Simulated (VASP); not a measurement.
Level of theory: PBEsol GGA, VASP's PBE PAW potentials (set 64) (plane waves; VASP).

VASP input:

INCAR:
```
SYSTEM = HgSe
PREC = Accurate
ENCUT = 500
EDIFF = 1E-6
NELM = 100
ALGO = Normal
LREAL = .FALSE.
LASPH = .TRUE.
ISMEAR = 1
SIGMA = 0.1
GGA = PS
LMAXMIX = 6
LWAVE = .FALSE.
LCHARG = .FALSE.
IBRION = 2
ISIF = 3
NSW = 40
EDIFFG = -0.02
PSTRESS = 450
```

KPOINTS:
```
Automatic mesh
0
Gamma
12 12 12
0 0 0
```

POSCAR:
```
HgSe
1.0
  0.0000000000   2.7279970099   2.7279970099
  2.7279970099   0.0000000000   2.7279970099
  2.7279970099   2.7279970099   0.0000000000
Hg Se
1 1
Cartesian
  0.0000000000   0.0000000000   0.0000000000
  1.3639985050   1.3639985050   1.3639985050
```

POTCAR, in this order: Hg Se (PBE.64 set). Program: vasp_std.

Unless said otherwise, spin-orbit coupling is left out, though it shifts the bands of the heavy elements here.

Problem. Predict the energy per atom (σ→0) and band gap (on the k-mesh).

Solution. 
```
Property                                                    Result
------------------------  ----------------------------------------
energy per atom (σ→0)                               -1546 meV/atom
band gap (on the k-mesh)  none (metal, semimetal or under 0.01 eV)
```

File OSZICAR:
```
...
DAV:   6    -0.313279084379E+01    0.37570E+00   -0.68326E-01  2245   0.144E+01    0.127E+01
DAV:   7    -0.309795501508E+01    0.34836E-01   -0.29436E-01  1992   0.516E+00    0.275E+00
DAV:   8    -0.309161018826E+01    0.63448E-02   -0.50370E-02  2047   0.356E+00    0.344E-01
DAV:   9    -0.309127591707E+01    0.33427E-03   -0.44321E-03  2017   0.864E-01    0.129E-01
DAV:  10    -0.309127236997E+01    0.35471E-05   -0.11466E-04  2167   0.133E-01    0.309E-02
DAV:  11    -0.309127593116E+01   -0.35612E-05   -0.10980E-05  1987   0.356E-02    0.650E-03
DAV:  12    -0.309127617101E+01   -0.23985E-06   -0.13561E-06  1461   0.210E-02
   1 F= 0.83128916E+01 E0= 0.83128545E+01  d E =0.831289E+01
```

The compound is HgSe in the zinc blende structure. It was relaxed first under an external pressure of 45 GPa. At this pressure the zinc blende cell is hypothetical: real HgSe leaves this structure under far weaker compression. F and E0 in the last line of OSZICAR include the pressure-volume term, which the energy per atom leaves out.
